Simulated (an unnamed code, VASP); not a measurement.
## ZrSnSeS3 (1T-SnS2 under 1T-ZrSSe, AA) in two plane-wave programs

Wanted: the spread between two codes on one cell, functional and k mesh. Of the first pair: The structure shown is the start of the unnamed-code relaxation below; VASP solves that cell, so the two are compared at the walk's first step.

Calculated with the unnamed code; plane waves, with VASP 6.6.1 beside it; PBE with D3(BJ).

## Step 1: Set-up

The cell holds 6 atoms: 3 S, 1 Sn, 1 Se and 1 Zr. Cell: a = 3.720 Å, b = 3.720 Å, c = 40.135 Å, α = 90.0°, β = 90.0°, γ = 120.0°. Vacuum lies along c. The height across the vacuum is the one that the program set for its solve, not the one typed.

## Step 2: unnamed code: relaxation, PBE with D3(BJ)

The unnamed code runs on its default PAW (the set named soft_2) files.

The two programs are compared at the cell with which this relaxation starts, whose forces are those of its first step.

Input file input.yaml:

```yaml
crystal:
  lattice:
    - [3.72, 0.0, 0.0]
    - [-1.86, 3.2216145021, 0.0]
    - [0.0, 0.0, 26.1674246218]
  atoms:
    - { symbol: S, position: [0.6666666667, 0.3333333333, 0.3439390819] }
    - { symbol: Sn, position: [0.0, 0.0, 0.378622794] }
    - { symbol: S, position: [0.3333333333, 0.6666666667, 0.413306506] }
    - { symbol: Se, position: [0.6666666667, 0.3333333333, 0.5298636393] }
    - { symbol: Zr, position: [0.0, 0.0, 0.597683868] }
    - { symbol: S, position: [0.3333333333, 0.6666666667, 0.6560609181] }
  periodic: [true, true, false]
kpoints:
  mp_grid: { grid: [9, 9, 1] }
hamiltonian:
  xc: pbe
  dispersion: d3bj
scf:
  occupations: { method: fermi_dirac, width: 0.05 }
relax:
  f_tol: 0.01
  max_steps: 90
  cell: {}
```

The run is started by

```bash
dft run input.yaml --threads 4 --pin off --max-ram 8192MiB --backend cpu --events-out ev --progress --plain --runs-dir out
```

Numbers of over 12 decimals in the logs are rounded to 6 here.

What it wrote:

```text
Warning: crystal.periodic: the lattice vector that does not repeat stood 0.000° off the slab's normal, 26.167 Å along it as the deck builds it. The run solves the slab on a vector along the normal, 40.135 Å long, with every atom where it was (on the deck's vector they left 18.00 Å outside them, and the widest stretch free of ions among them is 3.05 Å). A fractional position that the run reports is one of the run's ce [...]
crystal.periodic: the lattice vector that does not repeat stood 0.000° off the slab's normal, 26.167 Å along it as the deck builds it. The run solves the slab on a vector along the normal, 40.135 Å long, with every atom where it was (on the deck's vector they left 18.00 Å outside them, and the widest stretch free of ions among them is 3.05 Å). A fractional position that the run reports is one of the run's cell, which [...]
Engine: dft, x86_64-unknown-linux-gnu
Pseudopotentials: kind: paw
Pseudopotential: S, paw, valence charge 6, recommended cutoff 420 eV (normal), S.paw
Pseudopotential: Sn, paw, valence charge 14, recommended cutoff 420 eV (normal), Sn.paw
Pseudopotential: Se, paw, valence charge 16, recommended cutoff 420 eV (normal), Se.paw
Pseudopotential: Zr, paw, valence charge 12, recommended cutoff 420 eV (normal), Zr.paw
Functional definition: PBE
  parameter kappa = 0.804
  parameter beta = 0.066725
  exchange = pbe_x(kappa = kappa, mu = beta*pi^2/3)
  correlation = pbe_c(beta = beta)
Crystal: 6 atoms, lattice volume = 480.992 Å³
Basis set: ecut = 420 eV, 9447 PW (Γ), exchange–correlation on 50×50×540 points (8 copies of the dense FFT grid, shifted against one another)
Bands: 36, of which v1, the nominal top of the filled ones, is band 30 counted from 1 (29 counted from 0)
Symmetry: 6 space group operations
Space group: P3m1 (ITA 156), of the structure as read, at distance tolerance 7.8e-5 Å
k-points: 12 of 81 (time reversal used)
Non-local potential: S, projectors of the file, l = 0: 2, l = 1: 2, l = 2: 2
Non-local potential: Sn, projectors of the file, l = 0: 2, l = 1: 2, l = 2: 2, l = 3: 2
Non-local potential: Se, projectors of the file, l = 0: 2, l = 1: 2, l = 2: 3, l = 3: 1
Non-local potential: Zr, projectors of the file, l = 0: 3, l = 1: 2, l = 2: 2, l = 3: 2
PAW form: soft (Blöchl's): semilocal exchange-correlation on the pseudo side does not see the compensation charge
PAW one-centre angular grid: S, 110 points (default); XC on 64 Gauss nodes
PAW one-centre angular grid: Sn, 590 points (default); XC on 64 Gauss nodes
[...]
relax step   6: F+E_penalty+E_count = -18390.56284973 eV  Δ(F+E_penalty+E_count) = -7.331e-3 eV  max|allowed force component| = 2.842e-2 eV/Å  Δτ_max = 0.0720 Å  P = -0.069 N/m  Ω = 471.200 Å³  energy of the carried Pulay correction = +9.442e-4 eV  fix = [c, alpha, beta]  reactions: c -0.000 N/m  (9 SCF iters, dr2 threshold 6.00e-7 eV, accepted)
[...]
relax step   7: F+E_penalty+E_count = -18390.56317872 eV  Δ(F+E_penalty+E_count) = -3.290e-4 eV  max|allowed force component| = 3.258e-2 eV/Å  Δτ_max = 0.0186 Å  P = +0.043 N/m  Ω = 471.458 Å³  energy of the carried Pulay correction = +9.191e-4 eV  fix = [c, alpha, beta]  reactions: c +0.000 N/m  (9 SCF iters, dr2 threshold 5.05e-8 eV, accepted)
[...]
relax step   8: F+E_penalty+E_count = -18390.56329582 eV  Δ(F+E_penalty+E_count) = -1.171e-4 eV  max|allowed force component| = 3.096e-3 eV/Å  Δτ_max = 0.0108 Å  P = +0.007 N/m  Ω = 471.358 Å³  energy of the carried Pulay correction = +9.288e-4 eV  fix = [c, alpha, beta]  reactions: c +0.000 N/m  (8 SCF iters, dr2 threshold 6.63e-8 eV, accepted)
[...]
relax step   9: F+E_penalty+E_count = -18390.56280339 eV  Δ(F+E_penalty+E_count) = +4.924e-4 eV  max|allowed force component| = 2.979e-3 eV/Å  Δτ_max = 0.0000 Å  P = -0.023 N/m  Ω = 471.358 Å³  fix = [c, alpha, beta]  reactions: c -0.000 N/m  stress off target by 2.28e-2 N/m on what of the cell is left free  SCF on the basis re-selected at this cell (its energy is not comparable with the rows above)  (7 SCF iters)
basis re-selected at this cell: Δ(F+E_penalty+E_count) = +4.924e-4 eV, ΔP = -0.030 N/m vs the last step (what re-selecting the basis moved, of the pressure what is left beyond the Pulay correction that the steps carried, after the strain that the cell walked since its last selection, with what the two solves' SCF thresholds leave and, on support functions, any second-order correction that the steps lacked; it is no m [...]
SCF converged after 7 iterations
Free energy (F): -18390.562803 eV
Harris-Foulkes:  -18390.562803 eV  (|F-HF|=1.78e-10)
Internal energy: -18390.562560 eV  (E = F + TS)
E sigma→0 (E₀):  -18390.562682 eV
Entropy (-TS):   -0.000243 eV (-0.041 meV/atom)
Fermi energy:    -5.590553 eV
--- Per-component energies (eV) ---
  E_band       = -1464.158115
  E_kinetic    = 959.197756
  E_local      = -189023.403772  (includes V_loc(G=0)·N_el)
  E_nonlocal   = -462.700839
  E_hartree    = 93974.499373
  E_xc         = -938.796537
  E_vxc        = -646.617381  (∫ρ·V_xc dr)
  E_paw        = -10807.741923  (= ΣΔE_a)
  E_vpaw       = -239.631952  (= ΣTr[D̂ρ^β])
  E_aug_tail   = -0.000558  (compensation charges beyond the density's cutoff)
  E_ewald      = 87910.181122
  E_disp       = -1.797182  (pairwise vdW)
  E_smearing   = -0.000243  (= −TS)
  E_closure    = -0.000000  (closes the sum)
  Σ components = -18390.562803   (vs F -18390.562803, Δ=0.00e0)
--- Forces (eV/Å), atoms counted from 1 ---
  atom   1  S      0.00000000    -0.00000000    -0.00037930
  atom   2  Sn     0.00000000     0.00000000    -0.00021062
  atom   3  S      0.00000000     0.00000000    -0.00093953
  atom   4  Se     0.00000000     0.00000000     0.00297889
  atom   5  Zr    -0.00000000    -0.00000000     0.00118845
  atom   6  S     -0.00000000    -0.00000000    -0.00263686
  max |Σ_I F_I| component: 1.03e-6 eV/Å
--- 2D stress c σ (N/m, compression-positive) ---
       -0.022784       0.000000       0.000000
        0.000000      -0.022784      -0.000000
        0.000000      -0.000000      -0.000000
  P = ½ c Tr σ = -0.0228 N/m
--- Relaxed structure (8 steps of the walk, 8 accepted, 1 SCFs on fresh bases) ---
  F+E_penalty+E_count = -18390.56280339 eV   max|allowed force component| = 2.979e-3 eV/Å   (the final SCF, on the basis selected at the relaxed cell)
  cell:  # Å, volume = 471.3581 Å³
    - [3.682556, 0.0, 0]
    - [-1.841278, 3.189187, 0]
    - [0, 0, 40.134849]
  atoms:
    - { symbol: S, position: [0.666667, 0.333333, 0.207228] }
    - { symbol: Sn, position: [-6.513492704710572e-19, -1.3026985409421167e-18, 0.244032] }
    - { symbol: S, position: [0.333333, 0.666667, 0.280806] }
    - { symbol: Se, position: [0.666667, 0.333333, 0.351315] }
    - { symbol: Zr, position: [6.402153171556666e-19, 1.2804306343113426e-18, 0.392460] }
    - { symbol: S, position: [0.333333, 0.666667, 0.427622] }
```

The job ended after 41 s (4 threads of Intel Xeon Platinum 8375C at 2.90GHz (Ice Lake), shared host; peak memory 0.95 GiB).

Reading the cycles: dr2 is the Hartree energy of the density residual (eV), the measure of convergence; HF is the Harris–Foulkes estimate of the energy, which meets the free energy F at convergence.

## Step 3: VASP: single point, PBE with D3(BJ), start cell, pair 1

The same cell, functional, mesh and smearing now go to VASP, with its own data sets.

Lines of VASP's logs that name or quote its potential files are left out.

Input file INCAR:

```
SYSTEM = ZrSnSeS3
PREC = Accurate
ENCUT = 400
EDIFF = 1E-06
NELM = 120
ISMEAR = -1
SIGMA = 0.05
LREAL = .FALSE.
ALGO = Normal
GGA = PE
IVDW = 12
NBANDS = 31
LASPH = .TRUE.
LORBIT = 11
LWAVE = .FALSE.
LCHARG = .FALSE.
ISIF = 2
LDIPOL = .TRUE.
IDIPOL = 3
DIPOL = 0.5 0.5 0.317
LVHAR = .TRUE.
GGA_COMPAT = .FALSE.
EFERMI = MIDGAP
NELMDL = -8
KPAR = 2
```

Input file POSCAR:

```
ZrSnSeS3
1.0
    3.7200000000      0.0000000000      0.0000000000
   -1.8600000000      3.2216150000      0.0000000000
    0.0000000000      0.0000000000     40.1348490000
S Sn Se Zr
3 1 1 1
Direct
    0.6666667184      0.3333334368      0.2242440229
    0.3333332816      0.6666665632      0.2694707285
    0.3333332816      0.6666665632      0.4277436051
    0.0000000000      0.0000000000      0.2468573633
    0.6666667184      0.3333334368      0.3454645363
    0.0000000000      0.0000000000      0.3896824926
```

Input file KPOINTS:

```
Automatic mesh
0
Gamma
9 9 1
0 0 0
```

Potentials, in the order of the species: S, Sn_d, Se and Zr_sv (PBE family, release 64).

The run is started by

```bash
mpirun -np 2 vasp_std
```

What it wrote:

```text
[banner, memory and clock lines left out]
running    2 mpi-ranks, on    1 nodes
 distrk:  each k-point on    1 cores,    2 groups
 distr:  one band on    1 cores,    1 groups

 POSCAR found type information on POSCAR S SnSeZr
 POSCAR found :  4 types and       6 ions
 LDA part: xc-table for (Slater+PW92), standard interpolation
 POSCAR, INCAR and KPOINTS ok, starting setup
 FFT: planning ... GRIDC
 FFT: planning ... GRID_SOFT
 FFT: planning ... GRID
 WAVECAR not read
 entering main loop
       N       E                     dE             d eps       ncg     rms          rms(c)
DAV:   1     0.447890163017E+03    0.44789E+03   -0.18559E+04   872   0.107E+03
DAV:   2     0.255076030503E+02   -0.42238E+03   -0.41356E+03  1014   0.284E+02
DAV:   3    -0.295253609821E+02   -0.55033E+02   -0.54726E+02  1044   0.121E+02
DAV:   4    -0.328673506963E+02   -0.33420E+01   -0.33348E+01  1212   0.272E+01
DAV:   5    -0.330415846700E+02   -0.17423E+00   -0.17421E+00  1185   0.379E+00
DAV:   6    -0.330437149959E+02   -0.21303E-02   -0.21302E-02  1097   0.578E-01
DAV:   7    -0.330438075833E+02   -0.92587E-04   -0.92586E-04  1200   0.115E-01
DAV:   8    -0.330438126693E+02   -0.50860E-05   -0.50859E-05  1233   0.221E-02    0.191E+01
DAV:   9    -0.302764519647E+02    0.27674E+01   -0.86822E+00   890   0.173E+01    0.112E+01
DAV:  10    -0.301514696903E+02    0.12498E+00   -0.19812E+00  1139   0.699E+00    0.468E+00
DAV:  11    -0.301425023979E+02    0.89673E-02   -0.33665E-01   979   0.334E+00    0.144E+00
DAV:  12    -0.301319186540E+02    0.10584E-01   -0.73718E-02   965   0.181E+00    0.467E-01
DAV:  13    -0.301315605004E+02    0.35815E-03   -0.14644E-02  1060   0.673E-01    0.221E-01
DAV:  14    -0.301314740156E+02    0.86485E-04   -0.20160E-03   960   0.269E-01    0.809E-02
[...]
DAV:  21    -0.301317212175E+02   -0.27652E-04   -0.13773E-06   721   0.372E-03    0.296E-03
DAV:  22    -0.301317556686E+02   -0.34451E-04   -0.13438E-06   663   0.329E-03    0.147E-03
DAV:  23    -0.301317783393E+02   -0.22671E-04   -0.59791E-07   636   0.237E-03    0.909E-04
DAV:  24    -0.301317891530E+02   -0.10814E-04   -0.13032E-07   561   0.151E-03    0.474E-04
DAV:  25    -0.301317959460E+02   -0.67930E-05   -0.15537E-07   591   0.123E-03    0.301E-04
DAV:  26    -0.301318008907E+02   -0.49447E-05   -0.10166E-07   576   0.908E-04    0.162E-04
DAV:  27    -0.301318029358E+02   -0.20451E-05   -0.60335E-08   561   0.689E-04    0.112E-04
DAV:  28    -0.301318034745E+02   -0.53870E-06   -0.15404E-08   554   0.457E-04
   1 F= -.31955330E+02 E0= -.31954809E+02  d E =-.104357E-02
```

(Part 1 of 2 ends here.)

[Lines on the potential files, build, host, timing and source positions are cut from VASP's logs without a mark.]

[Logs are printed without paths, hosts, clocks, repeated set-up lines and the standing remarks that a program may print on its own settings, such as how far it seeks lower states.]

[Hosts, paths, dates, database ids (printed as entryN), source tags and the programs' standing remarks are cut or masked in the printed files.]

[VASP runs that did not converge can be left out without a line of their own.]
